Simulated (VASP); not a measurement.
Level of theory: PBE GGA, VASP's PBE PAW potentials (set 64) (plane waves; VASP).

The input files of a VASP run:

**KPOINTS**
```
Automatic mesh
0
Gamma
6 6 3
0 0 0
```

INCAR:
```
SYSTEM = CdS
PREC = Accurate
ENCUT = 400
EDIFF = 1E-6
NELM = 100
ALGO = Normal
LREAL = .FALSE.
LASPH = .TRUE.
ISMEAR = 0
SIGMA = 0.05
GGA = PE
LMAXMIX = 4
LWAVE = .FALSE.
LCHARG = .FALSE.
ISIF = 2
AMIX = 0.1
BMIX = 0.0001
IMIX = 1
```

File POSCAR:
```
CdS
13.70880
  0.1540178571  -0.2667667484   0.0000000000
  0.1540178571   0.2667667484   0.0000000000
  0.0000000000   0.0000000000   0.5000000000
Cd S
2 2
Cartesian
  0.1540178571  -0.0889224273   0.2500000000
  0.1540178571   0.0889224273   0.0000000000
  0.1540178571  -0.0889224273   0.4385000000
  0.1540178571   0.0889224273   0.1885000000
```

POTCAR, in this order: Cd S (PBE.64 set). Program: vasp_std.

Q: Estimate the energy per atom (σ→0), band gap (on the k-mesh).

A: 
```json
{
 "energy per atom (σ→0)": "-3.072 eV/atom",
 "band gap (on the k-mesh)": "1.07 eV"
}
```

OSZICAR:
```
...
DAV:  25    -0.122894803794E+02    0.66909E-04   -0.27663E-05   658   0.477E-02    0.152E+00
DAV:  26    -0.122894362384E+02    0.44141E-04   -0.21671E-05   682   0.427E-02    0.135E+00
DAV:  27    -0.122894082732E+02    0.27965E-04   -0.17097E-05   670   0.383E-02    0.121E+00
DAV:  28    -0.122893917418E+02    0.16531E-04   -0.13628E-05   682   0.344E-02    0.108E+00
DAV:  29    -0.122893832140E+02    0.85278E-05   -0.10907E-05   658   0.308E-02    0.959E-01
DAV:  30    -0.122893801984E+02    0.30156E-05   -0.87694E-06   688   0.276E-02    0.855E-01
DAV:  31    -0.122893808887E+02   -0.69031E-06   -0.70654E-06   658   0.248E-02
   1 F= -.12289381E+02 E0= -.12289381E+02  d E =-.123743E-14
```

The compound is CdS in the wurtzite structure. The cell was not relaxed at this level. The run is one of a series of settings (AMIX = 0.1, BMIX = 0.0001, IMIX = 1 against the base run), some of them coarse on purpose.
